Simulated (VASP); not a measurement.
TlBr (CsCl type) is relaxed at rising pressure, each step from the one before. Symmetry mostly holds the structure type, and other phases were not tried. The mesh follows the cell, and a change of mesh leaves a small step in the series.

Here is the system:

```xyz
2
Lattice="3.8425 0.0000 0.0000 0.0000 3.8425 0.0000 0.0000 0.0000 3.8425" Properties=species:S:1:pos:R:3 pbc="T T T"
Tl     0.0000     0.0000     0.0000
Br     1.9213     1.9213     1.9213
```

These are LDA (Ceperley-Alder, Perdew-Zunger), VASP's LDA PAW potentials (set 64) (plane waves; VASP 6.6.1) values and carry that method's errors. Run with 500 eV cut-off, 7×7×7 Γ-centred mesh, Gaussian smearing of 0.050 eV (at 30 and 45 GPa first-order Methfessel-Paxton smearing of 0.1 eV), potentials Tl_d Br.

Unless said otherwise, spin-orbit coupling is left out, though it shifts the bands of the heavy elements here.

```json
[
 {"P (GPa)": "0", "V (Å³/atom)": "28.37", "H − H(0) (eV/atom)": "0.000", "space group": "Pm-3m", "k-mesh": "7×7×7"},
 {"P (GPa)": "5", "V (Å³/atom)": "25.33", "H − H(0) (eV/atom)": "0.833", "space group": "Pm-3m", "k-mesh": "7×7×7"},
 {"P (GPa)": "10", "V (Å³/atom)": "?", "H − H(0) (eV/atom)": "?", "space group": "Pm-3m", "k-mesh": "7×7×7"},
 {"P (GPa)": "20", "V (Å³/atom)": "21.22", "H − H(0) (eV/atom)": "2.987", "space group": "Pm-3m", "k-mesh": "8×8×8"},
 {"P (GPa)": "30", "V (Å³/atom)": "19.71", "H − H(0) (eV/atom)": "4.264", "space group": "Pm-3m", "k-mesh": "11×11×11"},
 {"P (GPa)": "45", "V (Å³/atom)": "?", "H − H(0) (eV/atom)": "?", "space group": "Pm-3m", "k-mesh": "11×11×11"}
]
```

Q: What belongs in the gaps?

A: 
- 10, V (Å³/atom): 23.54
- 10, H − H(0) (eV/atom): 1.595
- 45, V (Å³/atom): 18.14
- 45, H − H(0) (eV/atom): 6.033

Pressures at which the relaxation failed are left out.

The compound is TlBr in the CsCl type structure.
